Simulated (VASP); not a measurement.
Level of theory: LDA (Ceperley-Alder, Perdew-Zunger), VASP's LDA PAW potentials (set 64) (plane waves; VASP).

VASP input:

**KPOINTS**
```
k-points along high-symmetry lines
10
Line-mode
Reciprocal
  0.000000   0.000000   0.000000 ! GAMMA
  0.500000   0.000000   0.000000 ! M

  0.500000   0.000000   0.000000 ! M
  0.333333   0.333333   0.000000 ! K

  0.333333   0.333333   0.000000 ! K
  0.000000   0.000000   0.000000 ! GAMMA

  0.000000   0.000000   0.000000 ! GAMMA
  0.000000   0.000000   0.500000 ! A

  0.000000   0.000000   0.500000 ! A
  0.500000   0.000000   0.500000 ! L

  0.500000   0.000000   0.500000 ! L
  0.333333   0.333333   0.500000 ! H

  0.333333   0.333333   0.500000 ! H
  0.000000   0.000000   0.500000 ! A

  0.500000   0.000000   0.500000 ! L
  0.500000   0.000000   0.000000 ! M

  0.333333   0.333333   0.500000 ! H
  0.333333   0.333333   0.000000 ! K
```

File POSCAR:
```
PbI2
4.456490
  0.9999999186   0.0000000000   0.0000000000
 -0.4999999593   0.8660253833   0.0000000000
  0.0000000000   0.0000000000   3.0799983247
Pb I
2 4
Cartesian
  0.5000004593   0.2886748391   1.5401628066
 -0.0000005000   0.5773505442   0.0001636443
  0.5000004593   0.2886748391   2.6593056021
 -0.0000005000   0.5773505442   1.1193064397
  0.0000000000   0.0000000000   0.4205290783
  0.0000000000   0.0000000000   1.9605282406
```

### INCAR
```
ALGO = Normal
EDIFF = 1E-7
ENCUT = 400
ICHARG = 11
ISMEAR = 0
LASPH = .TRUE.
LCHARG = .FALSE.
LMAXMIX = 4
LORBIT = 11
LREAL = .FALSE.
LWAVE = .FALSE.
NELM = 100
PREC = Accurate
SIGMA = 0.05
SYSTEM = PbI2
```

POTCAR, in this order: Pb_d I (LDA.64 set). Program: vasp_std. Read from the step before: CHGCAR.

What VASP printed:

### OSZICAR
```
       N       E                     dE             d eps       ncg     rms          rms(c)
DAV:   1     0.484370756943E+03    0.48437E+03   -0.21108E+04  5940   0.128E+03
DAV:   2     0.395910766848E+02   -0.44478E+03   -0.43712E+03  6700   0.347E+02
DAV:   3    -0.164621825579E+02   -0.56053E+02   -0.54456E+02  7733   0.141E+02
DAV:   4    -0.190287851607E+02   -0.25666E+01   -0.25618E+01  7484   0.369E+01
DAV:   5    -0.191067109208E+02   -0.77926E-01   -0.77899E-01  8032   0.594E+00
DAV:   6    -0.191091769195E+02   -0.24660E-02   -0.24659E-02  8191   0.115E+00
DAV:   7    -0.191092062767E+02   -0.29357E-04   -0.29356E-04  7877   0.114E-01
DAV:   8    -0.191092071698E+02   -0.89315E-06   -0.89312E-06  8538   0.208E-02
DAV:   9    -0.191092071794E+02   -0.95888E-08   -0.95822E-08  5377   0.216E-03
   1 F= -.19109207E+02 E0= -.19109207E+02  d E =-.127131E-14
```

**OUTCAR**
```
 val. band max:        3.2869141006   @ k =   0.0000   0.0000   0.0000

 cond. band min:       5.2136353805   @ k =   0.0000   0.0000   0.0000



 k-point     1 :       0.0000    0.0000    0.0000
  band No.  band energies     occupation
      1     -13.0016      2.00000
      2     -13.0016      2.00000
      3     -13.0016      2.00000
      4     -13.0016      2.00000
      5     -12.9748      2.00000
      6     -12.9746      2.00000
      7     -12.9679      2.00000
      8     -12.9679      2.00000
      9     -12.9679      2.00000
     10     -12.9679      2.00000
     11      -9.4228      2.00000
     12      -9.1861      2.00000
     13      -8.8841      2.00000
     14      -8.5563      2.00000
     15      -4.0289      2.00000
     16      -3.7493      2.00000
     17       0.8338      2.00000
     18       1.8004      2.00000
     19       1.8734      2.00000
     20       1.8734      2.00000
     21       2.0839      2.00000
     22       2.0839      2.00000
     23       2.1250      2.00000
     24       2.1250      2.00000
     25       2.2686      2.00000
     26       2.3706      2.00000
     27       2.3706      2.00000
     28       3.2869      2.00000
     29       5.2136      0.00000
     30       5.4945      0.00000
     31       6.2480      0.00000
     32       6.2480      0.00000
     33       6.3676      0.00000

 k-point     2 :       0.0556    0.0000    0.0000
  band No.  band energies     occupation
      1     -13.0031      2.00000
      2     -13.0031      2.00000
      3     -13.0011      2.00000
      4     -13.0010      2.00000
      5     -12.9743      2.00000
      6     -12.9742      2.00000
      7     -12.9684      2.00000
      8     -12.9683      2.00000
      9     -12.9678      2.00000
     10     -12.9678      2.00000
     11      -9.4067      2.00000
     12      -9.1712      2.00000
     13      -8.8723      2.00000
     14      -8.5480      2.00000
     15      -4.0330      2.00000
     16      -3.7685      2.00000
...
```

The density is held fixed in this step, so its total energy and stress have no physical meaning. Unless said otherwise, spin-orbit coupling is left out, though it shifts the bands of the heavy elements here.

The structure comes from a computed database's PbI2 entry (P6_3mc); how it stands against other phases isn't given here. It was relaxed first, which changed the volume by -12 %.
